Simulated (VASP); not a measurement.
The cell holds one SrO (rock salt) (100) slab, with vacuum along c, ions free to move until forces fall under 0.03 eV/Å, no reconstruction beyond this cell, dipole correction on. Ionisation potential and electron affinity count from the cell's own band edges, surface states included.

Data:

```
SrO
1.0
    3.68061     0.00000     0.00000
    0.00000     3.68061     0.00000
    0.00000     0.00000    30.74681
Sr O
6 6
Direct
  0.00000   0.50000   0.28870
  0.50000   0.00000   0.37230
  0.00000   0.50000   0.45748
  0.50000   0.00000   0.54252
  0.00000   0.50000   0.62770
  0.50000   0.00000   0.71130
  0.00000   0.50000   0.37136
  0.50000   0.00000   0.29063
  0.00000   0.50000   0.54204
  0.50000   0.00000   0.45796
  0.00000   0.50000   0.70937
  0.50000   0.00000   0.62864
```

The numbers are results of PBE GGA, VASP's PBE PAW potentials (set 64) (plane waves; VASP), not measurements. Run with 450 eV cut-off, 6×6×1 Γ-centred mesh, Gaussian smearing of 0.050 eV, potentials Sr_sv O.

Slab and bulk use different k-meshes, so the surface energy is good to a few per cent at best.

```
Item                          Value
------------------------  ---------
surface energy            0.51 J/m²
ionisation potential        3.57 eV
electron affinity           1.11 eV
band gap (on the k-mesh)    2.46 eV
```

The cell is a thin slab with vacuum, built from SrO (rock salt): (100) face.
